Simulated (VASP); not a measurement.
# SrTiO3 (Tausonite): structure and properties in VASP, part 3 of 11

How well does PBE reproduce what experiment finds for SrTiO3 (Tausonite)? The cell is relaxed first, and properties follow on it. The start is a cell from a database of measured crystal structures.

VASP 6.6.1, plane waves and PAW; the level of theory is named at each step.

So far, gap on the k-mesh (eV): step 2 (full relaxation (PBE)) 1.86; step 4 (density, ELF and potential (PBE)) 1.86.

### 5. Band structure (PBE)

Level of this step: PBE; plane waves and PAW (Sr_sv, Ti_sv, O) (VASP).

Levels along the symmetry lines show where the bands peak and cross; KPOINTS_OPT computes them in the converged potential.

File INCAR:

```
SYSTEM = SrTiO3
PREC = Accurate
ENCUT = 520
EDIFF = 1E-06
NELM = 100
ISMEAR = 0
SIGMA = 0.05
LREAL = .FALSE.
ALGO = Normal
GGA = PE
NBANDS = 35
LORBIT = 11
LWAVE = .FALSE.
LCHARG = .FALSE.
KPAR = 4
```

File POSCAR:

```
SrTiO3
1.0
    3.9410981966      0.0000000000      0.0000000000
    0.0000000000      3.9410981966      0.0000000000
    0.0000000000      0.0000000000      3.9410981966
Sr Ti O
1 1 3
Direct
    0.5000000000      0.5000000000      0.5000000000
    0.0000000000      0.0000000000      0.0000000000
    0.5000000000      0.0000000000      0.0000000000
    0.0000000000      0.5000000000      0.0000000000
    0.0000000000      0.0000000000      0.5000000000
```

File KPOINTS:

```
Automatic mesh
0
Gamma
7 7 7
0 0 0
```

File KPOINTS_OPT:

```
Line mode
16
Line-mode
Reciprocal
  0.00000000   0.00000000   0.00000000 GAMMA
  0.00000000   0.50000000   0.00000000 X

  0.00000000   0.50000000   0.00000000 X
  0.50000000   0.50000000   0.00000000 M

  0.50000000   0.50000000   0.00000000 M
  0.00000000   0.00000000   0.00000000 GAMMA

  0.00000000   0.00000000   0.00000000 GAMMA
  0.50000000   0.50000000   0.50000000 R

  0.50000000   0.50000000   0.50000000 R
  0.00000000   0.50000000   0.00000000 X

  0.50000000   0.50000000   0.00000000 M
  0.50000000   0.50000000   0.50000000 R
```

The projector-augmented-wave data sets are Sr_sv, Ti_sv and O (PBE family, release 64).

Run with:

```
> mpirun -np 4 vasp_std
```

The program printed:

```text
[... set-up lines as in an earlier step ...]
 entering main loop
       N       E                     dE             d eps       ncg     rms          rms(c)
DAV:   1     0.382374958739E+03    0.38237E+03   -0.19878E+04  1400   0.123E+03
DAV:   2    -0.118417440791E+02   -0.39422E+03   -0.36894E+03  1521   0.356E+02
DAV:   3    -0.486748161296E+02   -0.36833E+02   -0.36249E+02  1781   0.110E+02
DAV:   4    -0.504752959238E+02   -0.18005E+01   -0.17929E+01  2056   0.204E+01
DAV:   5    -0.505158449454E+02   -0.40549E-01   -0.40535E-01  1794   0.261E+00    0.257E+01
DAV:   6    -0.405012055444E+02    0.10015E+02   -0.28944E+01  1797   0.509E+01    0.145E+01
DAV:   7    -0.402184992494E+02    0.28271E+00   -0.53548E+00  1616   0.179E+01    0.102E+01
DAV:   8    -0.402470848889E+02   -0.28586E-01   -0.14256E+00  1684   0.115E+01    0.354E+00
DAV:   9    -0.401252108431E+02    0.12187E+00   -0.35251E-01  1850   0.484E+00    0.163E+00
DAV:  10    -0.401062416632E+02    0.18969E-01   -0.29990E-02  1719   0.160E+00    0.602E-01
DAV:  11    -0.401031328222E+02    0.31088E-02   -0.99898E-03  1741   0.919E-01    0.155E-01
DAV:  12    -0.401032631488E+02   -0.13033E-03   -0.11558E-03  1598   0.313E-01    0.137E-01
DAV:  13    -0.401032262901E+02    0.36859E-04   -0.23597E-04  1736   0.130E-01    0.479E-02
DAV:  14    -0.401032219980E+02    0.42921E-05   -0.17999E-05  2052   0.451E-02    0.952E-03
DAV:  15    -0.401032228243E+02   -0.82632E-06   -0.35847E-06  1598   0.122E-02
   1 F= -.40103223E+02 E0= -.40103223E+02  d E =-.205183E-25
 Start KPOINTS_OPT (optional k-point list driver)
k-point batch [1-20\96]
       N       E                     dE             ncg
DAV:   1    -0.788324254794E+03   -0.11554E+05     1400
DAV:   2    -0.812058384060E+04   -0.73323E+04     1558
DAV:   3    -0.880114822292E+04   -0.68056E+03     1817
DAV:   4    -0.882865495804E+04   -0.27507E+02     2016
DAV:   5    -0.882953861818E+04   -0.88366E+00     1775
DAV:   6    -0.882954858082E+04   -0.99626E-02     1926
DAV:   7    -0.882954885854E+04   -0.27772E-03     1742
DAV:   8    -0.882954886085E+04   -0.23078E-05     1304
DAV:   9    -0.882954886099E+04   -0.14096E-06     1139
[...]
k-point batch [81-96\96]
       N       E                     dE             ncg
DAV:   1     0.316240526692E+04   -0.23792E+05     1120
DAV:   2    -0.289581173235E+04   -0.60582E+04     1203
DAV:   3    -0.350134995800E+04   -0.60554E+03     1473
DAV:   4    -0.352969732888E+04   -0.28347E+02     1543
DAV:   5    -0.353041183545E+04   -0.71451E+00     1431
DAV:   6    -0.353042099308E+04   -0.91576E-02     1524
DAV:   7    -0.353042108575E+04   -0.92672E-04     1417
DAV:   8    -0.353042108755E+04   -0.18014E-05     1004
DAV:   9    -0.353042108766E+04   -0.10324E-06      922
```

The job ended after 16 s (4 MPI ranks of Intel Xeon 6975P-C (Granite Rapids), shared host; peak memory 0.84 GiB; 64 s of CPU time).

Parts of OUTCAR (step 5):

```text
   k-points           NKPTS =     20   k-points in BZ     NKDIM =     20   number of bands    NBANDS=     35

   NELECT =      40.0000    total number of electrons

 E-fermi :   4.2399

 k-point     1 :       0.0000    0.0000    0.0000
  band No.  band energies     occupation
    ...
     16       2.8178      2.00000
     17       2.8178      2.00000
     18       3.5711      2.00000
     19       3.5711      2.00000
     20       3.5711      2.00000
     21       5.7440      0.00000
     22       5.7440      0.00000
     23       5.7440      0.00000
     24       8.0572      0.00000
     25       8.0572      0.00000
    ...

  Total        0.0102795      0.0102795      0.0102795     -0.0000000     -0.0000000      0.0000000
  in kB        0.2690490      0.2690490      0.2690490     -0.0000000     -0.0000000      0.0000000
  external PRESSURE =       0.2690490 kB  Pullay stress =       0.0000000 kB

  FREE ENERGIE OF THE ION-ELECTRON SYSTEM (eV)
  ---------------------------------------------------
  free  energy   TOTEN  =       -40.1032228243 eV

  energy  without entropy=      -40.1032228243  energy(sigma->0) =      -40.10322282

[... 9 parts as in an earlier step ...]

[... 8 further parts left out ...]
```

This step gave:

```
SCF cycles                        : 15
bands                             : 35
Fermi energy                      : 4.240 eV
pressure                          : 0.02690 GPa
least gap on mesh and path        : 1.802 eV
least direct gap on mesh and path : 2.173 eV
valence top at k                  : 0.5, 0.5, 0.5
```

Electronic bands along the path, in eV, zero at the valence-band top; v1 is the highest filled band, c1 the lowest empty one:

```csv
point,v4,v3,v2,v1,c1,c2,c3,c4
Γ,-1.12,-0.37,-0.37,-0.37,1.80,1.80,1.80,4.12
0.47 of the way,-1.54,-1.50,-0.59,-0.59,1.87,2.72,2.72,4.12
X,-2.28,-1.90,-0.73,-0.73,1.96,3.64,3.64,4.13
0.47 of the way,-1.87,-1.40,-1.27,-0.70,2.79,3.64,3.74,4.80
M,-1.74,-1.54,-1.54,-0.09,3.64,3.64,4.08,5.05
0.47 of the way,-1.71,-1.37,-1.14,-0.67,2.87,3.00,3.27,4.76
Γ,-1.12,-0.37,-0.37,-0.37,1.80,1.80,1.80,4.12
0.47 of the way,-2.57,-0.93,-0.93,-0.65,3.10,3.17,3.17,6.02
R,-3.66,0.00,0.00,0.00,4.29,4.29,4.29,6.83
0.47 of the way,-2.82,-0.85,-0.71,-0.43,3.45,3.86,3.89,6.36
X,-2.28,-1.90,-0.73,-0.73,1.96,3.64,3.64,4.13
jump to M,-1.74,-1.54,-1.54,-0.09,3.64,3.64,4.08,5.05
0.53 of the way,-3.24,-0.58,-0.58,-0.04,3.94,3.94,4.19,6.62
R,-3.66,0.00,0.00,0.00,4.29,4.29,4.29,6.83
```

Of the projections kept (Sr, Ti, O), the largest for each band there; the rest of the weight can lie on other orbitals:

```csv
point,v4,v3,v2,v1,c1,c2,c3,c4
Γ,O 1.00,O 0.96,O 0.96,O 0.96,Ti 0.98,Ti 0.98,Ti 0.98,Ti 0.95
X,O 0.74,O 0.92,O 0.94,O 0.94,Ti 1.00,Ti 0.80,Ti 0.80,Ti 0.95
M,O 0.85,O 0.94,O 0.94,O 0.98,Ti 0.82,Ti 0.82,Ti 0.88,Ti 0.88
Γ,O 1.00,O 0.96,O 0.96,O 0.96,Ti 0.98,Ti 0.98,Ti 0.98,Ti 0.95
R,O 0.69,O 1.00,O 1.00,O 1.00,Ti 0.85,Ti 0.85,Ti 0.85,Sr 0.85
X,O 0.74,O 0.92,O 0.94,O 0.94,Ti 1.00,Ti 0.80,Ti 0.80,Ti 0.95
```

The path lowers the gap by 0.06 eV against the mesh alone, so a band edge lies off the mesh.

The path shows an indirect gap of 1.80 eV (valence top at R, conduction bottom at Γ). The least direct gap is 2.17 eV.

### 6. Density of states (PBE)

Here the states are counted by energy and projected on the atoms. The mesh is finer than in the run before.

INCAR, as its differences from that of step 5:

```diff
@@ -5,3 +5,3 @@
 NELM = 100
-ISMEAR = 0
+ISMEAR = -5
 SIGMA = 0.05
@@ -15 +15,2 @@
 KPAR = 4
+NEDOS = 2001
```

POSCAR is that of step 5.

File KPOINTS:

```
Automatic mesh
0
Gamma
10 10 10
0 0 0
```

Run with:

```
> mpirun -np 4 vasp_std
```

The program printed:

```text
[... set-up lines as in an earlier step ...]
 entering main loop
       N       E                     dE             d eps       ncg     rms          rms(c)
DAV:   1     0.382612420235E+03    0.38261E+03   -0.19770E+04  3920   0.123E+03
DAV:   2    -0.118926549386E+02   -0.39451E+03   -0.36930E+03  4271   0.356E+02
DAV:   3    -0.484146046591E+02   -0.36522E+02   -0.35910E+02  4931   0.109E+02
DAV:   4    -0.504775979580E+02   -0.20630E+01   -0.20546E+01  5871   0.210E+01
DAV:   5    -0.505155044188E+02   -0.37906E-01   -0.37890E-01  4884   0.271E+00    0.257E+01
DAV:   6    -0.404990143739E+02    0.10016E+02   -0.29448E+01  5000   0.509E+01    0.145E+01
DAV:   7    -0.402194684062E+02    0.27955E+00   -0.54311E+00  4442   0.179E+01    0.103E+01
DAV:   8    -0.402472881954E+02   -0.27820E-01   -0.14379E+00  4692   0.115E+01    0.356E+00
DAV:   9    -0.401254718693E+02    0.12182E+00   -0.35261E-01  5135   0.484E+00    0.163E+00
DAV:  10    -0.401061330137E+02    0.19339E-01   -0.31554E-02  4780   0.164E+00    0.585E-01
DAV:  11    -0.401032673839E+02    0.28656E-02   -0.10007E-02  4880   0.908E-01    0.150E-01
DAV:  12    -0.401033873412E+02   -0.11996E-03   -0.11873E-03  4434   0.316E-01    0.132E-01
DAV:  13    -0.401033596183E+02    0.27723E-04   -0.21239E-04  4948   0.116E-01    0.481E-02
DAV:  14    -0.401033550281E+02    0.45902E-05   -0.17491E-05  5309   0.467E-02    0.107E-02
DAV:  15    -0.401033559399E+02   -0.91174E-06   -0.35326E-06  4532   0.124E-02
   1 F= -.40103356E+02 E0= -.40103356E+02  d E =0.000000E+00
```

Wall time 15 s (4 MPI ranks); peak memory 0.94 GiB; 56 s of CPU time.

Parts of OUTCAR (step 6):

```text
   k-points           NKPTS =     56   k-points in BZ     NKDIM =     56   number of bands    NBANDS=     35

   NELECT =      40.0000    total number of electrons

 E-fermi :   3.9729

 k-point     1 :       0.0000    0.0000    0.0000
  band No.  band energies     occupation
    ...
     16       2.8178      2.00000
     17       2.8178      2.00000
     18       3.5711      2.00000
     19       3.5711      2.00000
     20       3.5711      2.00000
     21       5.7443      0.00000
     22       5.7443      0.00000
     23       5.7443      0.00000
     24       8.0575      0.00000
     25       8.0575      0.00000
    ...

  Total        0.0095902      0.0095902      0.0095902     -0.0000000      0.0000000     -0.0000000
  in kB        0.2510072      0.2510072      0.2510072     -0.0000000      0.0000000     -0.0000000
  external PRESSURE =       0.2510072 kB  Pullay stress =       0.0000000 kB

  FREE ENERGIE OF THE ION-ELECTRON SYSTEM (eV)
  ---------------------------------------------------
  free  energy   TOTEN  =       -40.1033559399 eV

  energy  without entropy=      -40.1033559399  energy(sigma->0) =      -40.10335594

[... 8 parts as in an earlier step ...]

[... 9 further parts left out ...]
```

Numbers from this step:

- irreducible k-points: 56
- Fermi energy: 3.973 eV
- pressure: 0.02510 GPa
- gap on the k-mesh: 1.802 eV
- least direct gap on the k-mesh: 2.173 eV

The density of states has structure finer than the step of the table below, so its rows give means over 0.5 eV, whole bins alone (the curve runs from -12.0 to 5.96 eV). Peaks (eV: height): total -2.82: 18.2, -0.99: 12.8, -0.83: 7.91, 3.64: 8.26; O p -4.24: 3.22, -2.82: 9.97, -0.99: 8.52, -0.83: 5.46; Ti d -3.92: 1.35, 3.64: 6.22; Ti p -2.82: 1.10; Sr d -2.82: 0.276, -0.99: 0.204, 3.64: 0.0536.

States under -12.0 eV and over 6.0 eV are left out. Density of states against energy, zero at the valence-band top; means over each step; values in states/eV/cell:

```csv
energy (eV),total,O p,Ti d,Ti p,Sr d
-5.0,0,0,0,0,0
-4.5,1.34,0.676,0.173,0.00774,0.00714
-4.0,4.59,2.27,0.879,0.0552,0.0243
-3.5,4.43,2.22,0.714,0.102,0.0276
-3.0,7.59,4.01,0.701,0.321,0.104
-2.5,2.69,1.43,0.286,0.0461,0.0437
-2.0,2.58,1.51,0.155,0.0558,0.0299
-1.5,3.43,2.15,0.108,0.0389,0.0395
-1.0,6.59,4.43,0.208,0.0690,0.0758
-0.5,3.03,2.16,0.0352,0.0148,0.0276
0.0,0.812,0.609,7.6e-4,3.1e-4,0.00558
0.5,0,0,0,0,0
1.0,0,0,0,0,0
1.5,0,0,0,0,0
2.0,0.665,0.0272,0.526,0,0.00674
2.5,1.46,0.122,1.12,2.9e-4,0.0117
3.0,2.31,0.269,1.73,0.00113,0.0169
3.5,5.08,0.697,3.82,0.00278,0.0359
4.0,2.61,0.296,2.03,0.00187,0.0288
4.5,1.00,0.0471,0.855,0.00708,9.6e-4
5.0,1.38,0.106,1.10,0.0140,0.00381
5.5,1.05,0.115,0.723,0.0155,0.0440
```

The gap on this mesh is 1.80 eV. In the top eV of the valence band the largest shares in the PAW spheres are O p 70 %. The rest lies in smaller channels or between the spheres.

[end of part 3 of 11]

[Lines on the potential files, build, host, timing and source positions are cut from VASP's logs without a mark.]

[Logs are printed without paths, hosts, clocks, repeated set-up lines and the standing remarks that a program may print on its own settings, such as how far it seeks lower states.]

[Hosts, paths, dates, database ids (printed as entryN), source tags and the programs' standing remarks are cut or masked in the printed files.]

[A measured line is paired with the nearest computed mode of its activity, which favours agreement.]

[In band tables of VASP the shares of atoms and orbitals are scaled to a sum of 1 inside the atoms' spheres.]
